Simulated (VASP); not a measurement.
These are r2SCAN meta-GGA, VASP's PBE PAW potentials (set 64) (plane waves; VASP 6.6.1) values and carry that method's errors.

The input files of a VASP run:

File KPOINTS:
```
Automatic
0
gamma
3 5 1
0 0 0
```

**INCAR**
```
# general
SYSTEM  = InSb(110) slab
PREC    = Normal
ENCUT   = 400
LREAL   = .False.
LASPH   = .True.

# electronic loop
EDIFF   = 1E-6
NELM    = 100
NELMIN  = 4
ALGO    = Normal
LMAXMIX = 4
LMIXTAU = .True.

# smearing
ISMEAR  = 0
SIGMA   = 0.05

# functional
METAGGA = R2SCAN

# output
LWAVE   = .False.
LCHARG  = .False.
LORBIT  = 11
LVHAR   = .True.

# other
LDIPOL  = .True.
IDIPOL  = 3
DIPOL   = 0.5 0.5 0.5
```

File POSCAR:
```
InSb(110) slab
1
    6.5584580474     0.0000000000     0.0000000000
    0.0000000000     4.6375302181     0.0000000000
    0.0000000000     0.0000000000    24.4566762866
In Sb
4 4
Direct
  0.9484972876   0.0000000000   0.6258617319
  0.5378115675   0.5000000000   0.5506452302
  0.0378115675   0.0000000000   0.4493547698
  0.4484972876   0.5000000000   0.3741382681
  0.2754274932   0.0000000000   0.5492567011
  0.7382636517   0.5000000000   0.6580865184
  0.2382636517   0.0000000000   0.3419134816
  0.7754274932   0.5000000000   0.4507432989
```

POTCAR, in this order: In_d Sb (PBE.64 set). Program: vasp_std. Read from the step before: WAVECAR.

The resulting files:

### OSZICAR
```
       N       E                     dE             d eps       ncg     rms          rms(c)
DAV:   1    -0.193272000354E+03   -0.19327E+03   -0.28425E-05   484   0.503E-02    0.508E-03
DAV:   2    -0.193271994563E+03    0.57908E-05   -0.54903E-06   426   0.266E-02    0.222E-03
DAV:   3    -0.193272000046E+03   -0.54827E-05   -0.16040E-06   354   0.987E-03    0.206E-03
DAV:   4    -0.193271999130E+03    0.91617E-06   -0.11163E-06   340   0.846E-03
   1 F= -.19327200E+03 E0= -.19327200E+03  d E =-.242853E-11
```

**OUTCAR**
```
------------------------ aborting loop because EDIFF is reached ----------------------------------------
  FORCE on cell =-STRESS in cart. coord.  units (eV):
  Direction    XX          YY          ZZ          XY          YZ          ZX
  --------------------------------------------------------------------------------------
  Total       -2.6580829     -2.4055616     -3.1129647      0.0000000      0.0000000      0.0000000
  in kB       -5.7252331     -5.1813285     -6.7050009      0.0000000      0.0000000      0.0000000
  external PRESSURE =      -5.8705209 kB  Pullay stress =       0.0000000 kB
  volume of cell :      743.85
      direct lattice vectors                 reciprocal lattice vectors
     6.558458047  0.000000000  0.000000000     0.152474864  0.000000000  0.000000000
     0.000000000  4.637530218  0.000000000     0.000000000  0.215632018  0.000000000
     0.000000000  0.000000000 24.456676287     0.000000000  0.000000000  0.040888631
 POSITION                                       TOTAL-FORCE (eV/Angst)
 -----------------------------------------------------------------------------------
      6.22068      0.00000     15.30650         0.105470      0.000000     -0.208614
      3.52721      2.31877     13.46695        -0.031621      0.000000      0.179859
      0.24799      0.00000     10.98972        -0.031621      0.000000     -0.179859
      2.94145      2.31877      9.15018         0.105470      0.000000      0.208614
      1.80638      0.00000     13.43299         0.040885      0.000000     -0.188996
      4.84187      2.31877     16.09461        -0.114734      0.000000     -0.242945
      1.56264      0.00000      8.36207        -0.114734      0.000000      0.242945
      5.08561      2.31877     11.02368         0.040885      0.000000      0.188996
 -----------------------------------------------------------------------------------
    total drift:                                0.010529      0.000000     -0.000029
  FREE ENERGIE OF THE ION-ELECTRON SYSTEM (eV)
  ---------------------------------------------------
  free  energy   TOTEN  =      -193.2719991296 eV

  energy  without entropy=     -193.2719991296  energy(sigma->0) =     -193.27199913

 total charge

# of ion       s       p       d       tot
------------------------------------------
    1        0.923   0.609   9.851  11.384
    2        0.861   0.669   9.858  11.387
    3        0.861   0.669   9.858  11.387
    4        0.923   0.609   9.851  11.384
    5        1.118   1.313   0.018   2.448
    6        1.162   1.244   0.016   2.422
    7        1.162   1.244   0.016   2.422
    8        1.118   1.313   0.018   2.448
--------------------------------------------------
tot          8.128   7.668  39.487  55.283
```
(Selected blocks of OUTCAR.)

This is a static run at fixed atoms: the electronic loop converged, but the geometry isn't relaxed, with forces of up to 0.27 eV/Å left.

The cell is a thin slab with vacuum, built from InSb (zinc blende): (110) face.
